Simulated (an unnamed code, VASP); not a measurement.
# Cross-check of Ni (Ni(110)-(1x3) missing row) between VASP and the unnamed code, part 3 of 3

Wanted: the spread between two codes on one cell, functional and k mesh. Of the first pair: The structure shown is the start of the unnamed-code relaxation below; VASP solves that cell, so the two are compared at the walk's first step.

VASP 6.6.1 and the unnamed code.

So far. Step 5 (unnamed code: relaxation, r2SCAN): This is the run of step 2 again, met here at its other cell.

### 6. VASP: single point, r2SCAN, relaxed atoms in a fixed cell, pair 2

Level of this step: r2SCAN, spin-polarised from a ferromagnetic start; plane waves and PAW (Ni) (VASP).

The same cell, functional, mesh and smearing now go to VASP, with its own data sets.

INCAR

```
SYSTEM = Ni
PREC = Accurate
ENCUT = 580
EDIFF = 1E-06
NELM = 200
ISMEAR = -1
SIGMA = 0.1
LREAL = .FALSE.
ALGO = Normal
METAGGA = R2SCAN
LASPH = .TRUE.
NBANDS = 101
ISPIN = 2
MAGMOM = 0.95 0.95 1.01 0.74 0.82 0.82 0.82 0.82 0.77 0.82 0.9 0.9 0.95 0.95
LMAXMIX = 4
LORBIT = 11
LWAVE = .FALSE.
LCHARG = .FALSE.
ISIF = 2
LDIPOL = .TRUE.
IDIPOL = 3
DIPOL = 0.5 0.5 0.49
LVHAR = .TRUE.
GGA_COMPAT = .FALSE.
NELMDL = -8
LMIXTAU = .TRUE.
```

POSCAR

```
Ni
1.0
   10.5600000000      0.0000000000      0.0000000000
    0.0000000000      2.4890158698      0.0000000000
    0.0000000000      0.0000000000     21.9780317396
Ni
14
Direct
    0.0000000017      0.0000000000      0.3867498282
    0.3333333317      0.0000000000      0.3867498282
    0.6666666667      0.0000000000      0.3867498282
    0.1666666667      0.5000000000      0.4433749141
    0.5000000017      0.5000000000      0.4433749141
    0.8333333317      0.5000000000      0.4433749141
    0.0001396224      0.0000000000      0.4959691873
    0.3331937109      0.0000000000      0.4959691873
    0.6666666667      0.0000000000      0.5011333534
    0.1666666667      0.5000000000      0.5553492168
    0.4974625293      0.5000000000      0.5540016747
    0.8358708040      0.5000000000      0.5540016747
    0.0009545702      0.0000000000      0.6045718675
    0.3323787631      0.0000000000      0.6045718675
```

KPOINTS

```
Automatic mesh
0
Gamma
3 11 1
0 0 0
```

The projector-augmented-wave data sets are Ni (PBE family, release 64).

On the command line:

```bash
$ export OMP_NUM_THREADS=4
$ mpirun -np 1 vasp_std
```

Output:

```text
[banner, memory and clock lines left out]
running    1 mpi-ranks, on    1 nodes
[...]
Offloading initialized ...    1 GPUs detected
[...]
[... a notice as in an earlier step ...]

 LDA part: xc-table for (None), standard interpolation
 POSCAR, INCAR and KPOINTS ok, starting setup
[...]
entering main loop
       N       E                     dE             d eps       ncg     rms          rms(c)
DAV:   1     0.956264937943E+03    0.95626E+03   -0.62608E+04  4848   0.148E+03
DAV:   2    -0.102407943641E+03   -0.10587E+04   -0.99930E+03  4848   0.330E+02
DAV:   3    -0.190034761321E+03   -0.87627E+02   -0.79701E+02  5192   0.135E+02
DAV:   4    -0.192382818693E+03   -0.23481E+01   -0.23310E+01  5259   0.250E+01
[...]
DAV:  61    -0.159047398709E+03   -0.24563E-05   -0.28913E-06  3802   0.133E-02    0.532E-03
DAV:  62    -0.159047400529E+03   -0.18200E-05   -0.27011E-06  3984   0.100E-02    0.292E-03
DAV:  63    -0.159047401424E+03   -0.89576E-06   -0.11646E-06  3439   0.674E-03
   1 F= -.15904740E+03 E0= -.15875435E+03  d E =-.586112E+00  mag=    10.9753
```

From OUTCAR (step 6):

```text
  Total      -10.5837021    -12.2515113     -3.3631365      0.0000000      0.0000000      0.0000000
  in kB      -29.3540351    -33.9797255     -9.3277028      0.0000000      0.0000000      0.0000000
  external PRESSURE =     -24.2204878 kB  Pullay stress =       0.0000000 kB

 POSITION                                       TOTAL-FORCE (eV/Angst)
 -----------------------------------------------------------------------------------
      0.00000      0.00000      8.50000        -0.031084      0.000000      0.627346
      3.52000      0.00000      8.50000         0.031084      0.000000      0.627346
      7.04000      0.00000      8.50000         0.000000      0.000000      0.928675
      1.76000      1.24451      9.74451         0.000000      0.000000     -0.646823
      5.28000      1.24451      9.74451         0.311233      0.000000     -0.617229
      8.80000      1.24451      9.74451        -0.311233      0.000000     -0.617229
      0.00147      0.00000     10.90043         0.044411      0.000000     -0.030471
      3.51853      0.00000     10.90043        -0.044411      0.000000     -0.030471
      7.04000      0.00000     11.01392         0.000000      0.000000     -0.239405
      1.76000      1.24451     12.20548         0.000000      0.000000      0.001411
      5.25320      1.24451     12.17587        -0.002400      0.000000      0.012830
      8.82680      1.24451     12.17587         0.002400      0.000000      0.012830
      0.01008      0.00000     13.28730        -0.001148      0.000000     -0.014405
      3.50992      0.00000     13.28730         0.001148      0.000000     -0.014405
 -----------------------------------------------------------------------------------
    total drift:                                0.000000      0.000000     -0.014803

  FREE ENERGIE OF THE ION-ELECTRON SYSTEM (eV)
  ---------------------------------------------------
  free  energy   TOTEN  =      -159.0474014243 eV

  energy  without entropy=     -158.4612893238  energy(sigma->0) =     -158.75434537

 magnetization (x)
# of ion       s       p       d       tot
------------------------------------------
    1        0.000  -0.027   0.915   0.889
    2        0.000  -0.027   0.915   0.889
    3       -0.001  -0.033   0.925   0.891
    4       -0.013  -0.043   0.737   0.681
    5       -0.012  -0.045   0.771   0.715
    6       -0.012  -0.045   0.771   0.715
    7       -0.012  -0.046   0.815   0.757
    8       -0.012  -0.046   0.815   0.757
    9       -0.014  -0.046   0.771   0.711
   10       -0.010  -0.047   0.810   0.753
   11       -0.007  -0.040   0.881   0.834
   12       -0.007  -0.040   0.881   0.834
   13       -0.002  -0.029   0.915   0.885
   14       -0.002  -0.029   0.915   0.885
--------------------------------------------------
tot         -0.102  -0.543  11.837  11.193

[... 2 parts as in an earlier step ...]

[... 1 further part left out ...]
[key lines of the parts left out:]
E-fermi :  -0.7371
```

### 7. Differences

What differs besides the data sets and the points named for the pairs above, as far as they apply: the data sets hold 252 valence electrons in the unnamed code (on its default PAW (the set named soft_2) files) and 140 in VASP; site moments are counted in spheres of each program's own size. Total energies have different zeros and are not compared.

Compared:

```
                                   quantity  unnamed  VASP  difference
                          total moment (μB)   11.40  10.98       +0.43
                         moment on Ni3 (μB)    1.01   0.89       +0.12
                         moment on Ni1 (μB)    0.95   0.89       +0.06
                         moment on Ni2 (μB)    0.95   0.89       +0.06
                        moment on Ni14 (μB)    0.95   0.89       +0.06
                        moment on Ni13 (μB)    0.95   0.89       +0.06
                        moment on Ni12 (μB)    0.90   0.83       +0.06
                        moment on Ni11 (μB)    0.90   0.83       +0.06
                         moment on Ni8 (μB)    0.82   0.76       +0.06
 work function, lower of the two faces (eV)    4.28   4.29       -0.01
work function, higher of the two faces (eV)    4.51   4.54       -0.03
```

Forces on 8 of the 14 atoms, those with the largest forces and the largest differences (eV/Å; atoms numbered as in POSCAR):

```
atom        unnamed x, y, z           VASP x, y, z
 Ni1   -0.022, 0.000, 0.588   -0.031, 0.000, 0.627
 Ni2    0.022, 0.000, 0.588    0.031, 0.000, 0.627
 Ni3    0.000, 0.000, 0.792    0.000, 0.000, 0.929
 Ni4   0.000, 0.000, -0.625   0.000, 0.000, -0.647
 Ni5   0.308, 0.000, -0.670   0.311, 0.000, -0.617
 Ni6  -0.308, 0.000, -0.670  -0.311, 0.000, -0.617
 Ni7    0.005, 0.000, 0.006   0.044, 0.000, -0.030
 Ni9   0.000, 0.000, -0.004   0.000, 0.000, -0.239
```

The forces differ by 46 meV/Å r.m.s., which is 17.1 % of the r.m.s. force of 0.271 eV/Å (both taken over all components). Where the cell holds vacuum, a pressure given here is an average over it and none of the material.

### 8. Summary of results

| Property | Result |
| --- | --- |
| r.m.s. force difference (single point, r2SCAN, start cell, pair 1) | 20 % of the r.m.s. force |
| r.m.s. force difference (single point, r2SCAN, relaxed atoms in a fixed cell, pair 2) | 17 % of the r.m.s. force |

**Reading.** The r.m.s. force difference is 20 % of the r.m.s. force (single point, r2SCAN, start cell, pair 1), beyond the 3 % picked in this series as the mark of a large difference. The data sets hold unlike numbers of valence electrons (252 in the unnamed code and 140 in VASP), so part of the differences may come from the potentials. What causes the difference of the single point, r2SCAN, start cell, pair 1 pair stays open here. What causes the difference of the single point, r2SCAN, relaxed atoms in a fixed cell, pair 2 pair stays open here. How closely two codes agree says nothing of how well the functional describes the real material.

[Lines on the potential files, build, host, timing and source positions are cut from VASP's logs without a mark.]

[Logs are printed without paths, hosts, clocks, repeated set-up lines and the standing remarks that a program may print on its own settings, such as how far it seeks lower states.]

[Hosts, paths, dates, database ids (printed as entryN), source tags and the programs' standing remarks are cut or masked in the printed files.]

[VASP runs that did not converge can be left out without a line of their own.]
